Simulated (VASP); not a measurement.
These are PBE GGA, VASP's PBE PAW potentials (set 64) (plane waves; VASP 6.6.1) values and carry that method's errors.

VASP ran on this input.

File KPOINTS:
```
Automatic
0
G
5 5 5
0 0 0
```

**INCAR**
```
SYSTEM  =  CsHgF3
GGA  =  PE
LREAL  =  .FALSE.   # projection in real space or not
ALGO  =  Normal   # blocked Davidson
PREC  =  Accurate
SIGMA  =  0.05   # width (eV)
LWAVE  =  .FALSE.
ENCUT  =  520
EDIFF  =  1E-6
LCHARG  =  .FALSE.
ISIF  =  2
LASPH  =  .TRUE.
ISMEAR  =  0   # Gaussian
NELM  =  100   # most electronic steps
LMAXMIX  =  6
```

### POSCAR
```
CsHgF3
1
    4.5954500000     0.0000000000     0.0000000000
    0.0000000000     4.5954500000     0.0000000000
    0.0000000000     0.0000000000     4.5954500000
Cs Hg F
1 1 3
Direct
  0.0000000000   0.0000000000   0.0000000000
  0.5000000000   0.5000000000   0.5000000000
  0.0000000000   0.5000000000   0.5000000000
  0.5000000000   0.0000000000   0.5000000000
  0.5000000000   0.5000000000   0.0000000000
```

POTCAR, in this order: Cs_sv Hg F (PBE.64 set). Program: vasp_std.

Q: What does the run give for the energy per atom (σ→0), pressure?

A: 
```
Quantity                        Value
---------------------  --------------
energy per atom (σ→0)  -3.267 eV/atom
pressure                     2.80 GPa
```

File OSZICAR:
```
...
DAV:   8    -0.163595216955E+02    0.30687E-01   -0.45822E-01   551   0.560E+00    0.135E+00
DAV:   9    -0.163318398190E+02    0.27682E-01   -0.14565E-01   543   0.345E+00    0.160E-01
DAV:  10    -0.163331512232E+02   -0.13114E-02   -0.10479E-02   568   0.974E-01    0.170E-01
DAV:  11    -0.163332020502E+02   -0.50827E-04   -0.21906E-04   615   0.155E-01    0.832E-02
DAV:  12    -0.163333794253E+02   -0.17738E-03   -0.21031E-04   522   0.129E-01    0.963E-03
DAV:  13    -0.163333841871E+02   -0.47618E-05   -0.26225E-05   593   0.499E-02    0.157E-02
DAV:  14    -0.163333834437E+02    0.74345E-06   -0.27760E-06   443   0.193E-02
   1 F= -.16333383E+02 E0= -.16333383E+02  d E =-.539092E-13
```

The structure comes from a computed database's CsHgF3 entry (Pm-3m); how it stands against other phases isn't given here. The cell was not relaxed at this level.
